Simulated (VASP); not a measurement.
Output of a VASP run:

OSZICAR:
```
       N       E                     dE             d eps       ncg     rms          rms(c)
DAV:   1     0.116109027370E+04    0.11611E+04   -0.39004E+04  3720   0.131E+03
DAV:   2     0.197103721613E+02   -0.11414E+04   -0.11111E+04  3500   0.458E+02
DAV:   3    -0.810090942944E+02   -0.10072E+03   -0.89757E+02  3732   0.153E+02
DAV:   4    -0.929596176190E+02   -0.11951E+02   -0.11315E+02  5064   0.395E+01
DAV:   5    -0.934154420006E+02   -0.45582E+00   -0.45002E+00  5188   0.782E+00    0.405E+01
DAV:   6    -0.110662721722E+03   -0.17247E+02   -0.18180E+02  4308   0.165E+02    0.538E+01
DAV:   7    -0.858177991408E+02    0.24845E+02   -0.77076E+01  4588   0.567E+01    0.126E+01
DAV:   8    -0.881131179472E+02   -0.22953E+01   -0.23993E+01  4920   0.616E+01    0.268E+01
DAV:   9    -0.847687674873E+02    0.33444E+01   -0.12304E+01  4716   0.350E+01    0.487E+00
DAV:  10    -0.847011184954E+02    0.67649E-01   -0.81788E-01  4856   0.575E+00    0.294E+00
DAV:  11    -0.846848795230E+02    0.16239E-01   -0.51196E-02  4084   0.956E-01    0.264E+00
DAV:  12    -0.846420598686E+02    0.42820E-01   -0.27004E-02  5296   0.201E+00    0.157E+00
DAV:  13    -0.846304490130E+02    0.11611E-01   -0.10112E-02  4808   0.104E+00    0.101E+00
DAV:  14    -0.846255347030E+02    0.49143E-02   -0.29088E-03  4900   0.630E-01    0.633E-01
DAV:  15    -0.846225552181E+02    0.29795E-02   -0.30804E-03  4940   0.751E-01    0.200E-01
DAV:  16    -0.846223065376E+02    0.24868E-03   -0.98237E-04  4872   0.253E-01    0.432E-02
DAV:  17    -0.846223015379E+02    0.49998E-05   -0.75155E-05  4092   0.519E-02    0.213E-02
DAV:  18    -0.846222980903E+02    0.34475E-05   -0.91605E-06  4336   0.277E-02    0.377E-03
DAV:  19    -0.846222981670E+02   -0.76712E-07   -0.22570E-06  3100   0.936E-03
   1 F= -.84622298E+02 E0= -.84571694E+02  d E =-.101208E+00  mag=     0.0000    -0.0000     0.0000
```

**OUTCAR**
```
------------------------ aborting loop because EDIFF is reached ----------------------------------------
  FORCE on cell =-STRESS in cart. coord.  units (eV):
  Direction    XX          YY          ZZ          XY          YZ          ZX
  --------------------------------------------------------------------------------------
  Total      -16.4300733    -16.4300689    -17.0947252     -0.0000000     -0.0000000      0.0000000
  in kB     -236.9503768   -236.9503139   -246.5358198     -0.0000000     -0.0000000      0.0000000
  external PRESSURE =    -240.1455035 kB  Pullay stress =       0.0000000 kB
  volume of cell :      111.09
      direct lattice vectors                 reciprocal lattice vectors
     5.416776000  0.000000000  0.000000000     0.184611658  0.106585605  0.000000000
    -2.708388000  4.691065000  0.000000000     0.000000000  0.213171210  0.000000000
     0.000000000  0.000000000  4.372002000     0.000000000  0.000000000  0.228728166
 POSITION                                       TOTAL-FORCE (eV/Angst)
 -----------------------------------------------------------------------------------
      2.70839      1.56369      1.09300        -0.000000      0.000000      0.000000
     -0.00000      3.12738      3.27900         0.000000      0.000000      0.000000
      2.70839      3.13438      3.27900        -0.000000      0.190815      0.000000
      0.00000      1.55668      1.09300         0.000000     -0.190815      0.000000
     -1.36026      3.91272      1.09300        -0.165251      0.095408      0.000000
      4.06865      0.77834      3.27900         0.165251     -0.095408      0.000000
      1.34813      0.77834      3.27900        -0.165251     -0.095408      0.000000
      1.36026      3.91272      1.09300         0.165251      0.095408      0.000000
 -----------------------------------------------------------------------------------
    total drift:                                0.004464     -0.002577      0.002151
  FREE ENERGIE OF THE ION-ELECTRON SYSTEM (eV)
  ---------------------------------------------------
  free  energy   TOTEN  =       -84.6222981670 eV

  energy  without entropy=      -84.5210905480  energy(sigma->0) =      -84.57169436

 total charge

# of ion       s       p       d       tot
------------------------------------------
    1        0.508   0.556   8.278   9.341
    2        0.508   0.556   8.278   9.341
    3        0.463   6.467   5.059  11.989
    4        0.463   6.467   5.059  11.989
    5        0.463   6.467   5.059  11.989
    6        0.463   6.467   5.059  11.989
    7        0.463   6.467   5.059  11.989
    8        0.463   6.467   5.059  11.989
--------------------------------------------------
tot          3.792  39.911  46.911  90.614

 magnetization (x)

# of ion       s       p       d       tot
------------------------------------------
    1        0.000  -0.000   0.000  -0.000
    2        0.000  -0.000  -0.000  -0.000
    3        0.000   0.000   0.000   0.000
    4        0.000   0.000   0.000   0.000
    5        0.000  -0.000  -0.000  -0.000
    6        0.000   0.000  -0.000  -0.000
    7        0.000   0.000   0.000   0.000
    8        0.000   0.000   0.000   0.000
--------------------------------------------------
tot          0.000   0.000   0.000   0.000

 magnetization (y)

# of ion       s       p       d       tot
------------------------------------------
    1       -0.000   0.000  -0.000  -0.000
    2       -0.000   0.000   0.000   0.000
    3        0.000   0.000  -0.000  -0.000
    4        0.000   0.000   0.000   0.000
    5        0.000   0.000  -0.000  -0.000
    6        0.000   0.000   0.000   0.000
...
```
(Selected blocks of OUTCAR.)

File POSCAR:
```
Tc3Ni
1
    5.4167760000     0.0000000000     0.0000000000
   -2.7083880000     4.6910650000     0.0000000000
    0.0000000000     0.0000000000     4.3720020000
Ni Tc
2 6
Direct
  0.6666670000   0.3333330000   0.2500000000
  0.3333330000   0.6666670000   0.7500000000
  0.8340800000   0.6681600000   0.7500000000
  0.1659200000   0.3318400000   0.2500000000
  0.1659200000   0.8340800000   0.2500000000
  0.8340800000   0.1659200000   0.7500000000
  0.3318400000   0.1659200000   0.7500000000
  0.6681600000   0.8340800000   0.2500000000
```

Q: Write an INCAR and KPOINTS that could have produced this output.

A: Several could match; the one computed here: the input of the run itself, LDA (Ceperley-Alder, Perdew-Zunger) with spin-orbit coupling, plane waves, VASP's LDA PAW potentials (set 64).

### INCAR
```
! general
SYSTEM       =Tc3Ni
PREC         =Accurate
ENCUT        =300   ! plane-wave cut-off (eV)
LREAL        =.False.   ! projection in real space or not
LASPH        =.True.

! electronic loop
EDIFF        =1E-6
NELM         =100   ! most electronic steps
ALGO         =Normal   ! blocked Davidson
LMAXMIX      =4   ! l cut-off of mixed one-centre charges

! smearing
ISMEAR       =0   ! Gaussian
SIGMA        =0.2

! functional
GGA_COMPAT   =.False.

! spin
MAGMOM       =24*0.0
LSORBIT      =.True.
LNONCOLLINEAR=.True.

! ions
ISIF         =2

! output
LWAVE        =.False.
LCHARG       =.False.
LORBIT       =11
```

File KPOINTS:
```
Automatic mesh
0
gamma
5 5 5
0 0 0
```

POTCAR, in this order: Ni Tc_pv (LDA.64 set). Program: vasp_ncl.

At this cut-off the stress carries a Pulay error, which pulls relaxed volumes low.

The structure comes from a computed database's Tc3Ni entry (P6_3/mmc); how it stands against other phases isn't given here. The cell was scaled from that entry and not relaxed at this level, so the large negative pressure isn't that of the compound at rest. The run is one of a series of settings (GGA_COMPAT = .FALSE., LNONCOLLINEAR = .TRUE., LSORBIT = .TRUE., MAGMOM = 0.0 0.0 0.0 0.0 0.0 0.0 0.0 0.0 0.0 0.0 0.0 0.0 0.0 0.0 0.0 0.0 0.0 0.0 0.0 0.0 0.0 0.0 0.0 0.0, program vasp_ncl against the base run), some of them coarse on purpose.
